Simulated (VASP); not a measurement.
Calculation: revPBE GGA, VASP's PBE PAW potentials (set 64) (plane waves; VASP).

VASP ran on this input.

### INCAR
```
SYSTEM = TiN
PREC = Accurate
ENCUT = 520
EDIFF = 1E-7
NELM = 100
ALGO = Normal
LREAL = .FALSE.
LASPH = .TRUE.
ISMEAR = 0
SIGMA = 0.05
GGA = RE
LMAXMIX = 4
LWAVE = .FALSE.
LCHARG = .FALSE.
LORBIT = 11
ICHARG = 11
```

File POSCAR:
```
TiN
3.0181510
  0.0000000000   0.7071068551   0.7071068551
  0.7071068551   0.0000000000   0.7071068551
  0.7071068551   0.7071068551   0.0000000000
Ti N
1 1
direct
  0.0000000000   0.0000000000   0.0000000000
  0.5000000000   0.5000000000   0.5000000000
```

KPOINTS:
```
k-points along high-symmetry lines
15
Line-mode
Reciprocal
  0.000000   0.000000   0.000000 ! GAMMA
  0.500000   0.000000   0.500000 ! X

  0.500000   0.000000   0.500000 ! X
  0.625000   0.250000   0.625000 ! U

  0.375000   0.375000   0.750000 ! K
  0.000000   0.000000   0.000000 ! GAMMA

  0.000000   0.000000   0.000000 ! GAMMA
  0.500000   0.500000   0.500000 ! L

  0.500000   0.500000   0.500000 ! L
  0.500000   0.250000   0.750000 ! W

  0.500000   0.250000   0.750000 ! W
  0.500000   0.000000   0.500000 ! X
```

POTCAR, in this order: Ti_sv N (PBE.64 set). Program: vasp_std. Read from the step before: CHGCAR.

Output of the run:

**OSZICAR**
```
       N       E                     dE             d eps       ncg     rms          rms(c)
DAV:   1     0.138734566814E+03    0.13873E+03   -0.91253E+03  2164   0.172E+03
DAV:   2    -0.508879137562E+01   -0.14382E+03   -0.13785E+03  2256   0.416E+02
DAV:   3    -0.160098125944E+02   -0.10921E+02   -0.10140E+02  3020   0.107E+02
DAV:   4    -0.166088395288E+02   -0.59903E+00   -0.57400E+00  2836   0.190E+01
DAV:   5    -0.166290287118E+02   -0.20189E-01   -0.20093E-01  2984   0.312E+00
DAV:   6    -0.166293747123E+02   -0.34600E-03   -0.34587E-03  2680   0.363E-01
DAV:   7    -0.166293833614E+02   -0.86490E-05   -0.86509E-05  3112   0.413E-02
DAV:   8    -0.166293836871E+02   -0.32576E-06   -0.32449E-06  2292   0.447E-03
DAV:   9    -0.166293836885E+02   -0.14006E-08   -0.17778E-08  1488   0.726E-04
   1 F= -.16629384E+02 E0= -.16627679E+02  d E =-.340868E-02
```

### OUTCAR
```
 val. band max:       10.7210499686   @ k =   0.0268   0.0268   0.0536

 cond. band min:      10.7416113756   @ k =   0.0357   0.0357   0.0357



 k-point     1 :       0.0000    0.0000    0.0000
  band No.  band energies     occupation
      1     -46.7148      2.00000
      2     -22.6578      2.00000
      3     -22.6578      2.00000
      4     -22.6578      2.00000
      5      -5.7616      2.00000
      6       9.2628      2.00000
      7       9.2628      2.00000
      8       9.2628      2.00000
      9      10.7000      1.50323
     10      10.7000      1.50322
     11      10.7000      1.50322
     12      11.8523      0.00000

 k-point     2 :       0.0357    0.0000    0.0357
  band No.  band energies     occupation
      1     -46.7134      2.00000
      2     -22.6653      2.00000
      3     -22.6602      2.00000
      4     -22.6602      2.00000
      5      -5.7296      2.00000
      6       8.9577      2.00000
      7       9.1646      2.00000
      8       9.1646      2.00000
      9      10.6616      1.92265
     10      10.8337      0.00192
     11      10.8337      0.00192
     12      11.8641      0.00000

 k-point     3 :       0.0714    0.0000    0.0714
  band No.  band energies     occupation
      1     -46.7091      2.00000
      2     -22.6870      2.00000
      3     -22.6672      2.00000
      4     -22.6672      2.00000
      5      -5.6362      2.00000
      6       8.2920      2.00000
      7       8.9463      2.00000
      8       8.9463      2.00000
      9      10.5501      2.00000
     10      11.1555      0.00000
     11      11.1555      0.00000
     12      11.8993      0.00000

 k-point     4 :       0.1071    0.0000    0.1071
  band No.  band energies     occupation
      1     -46.7021      2.00000
      2     -22.7214      2.00000
      3     -22.6786      2.00000
      4     -22.6786      2.00000
      5      -5.4895      2.00000
      6       7.5387      2.00000
      7       8.7047      2.00000
...
```

The density is held fixed in this step, so its total energy and stress have no physical meaning.

The compound is TiN in the rock salt structure. It was relaxed first. The electron count is odd and the run is not spin-polarised, which forces a metal.
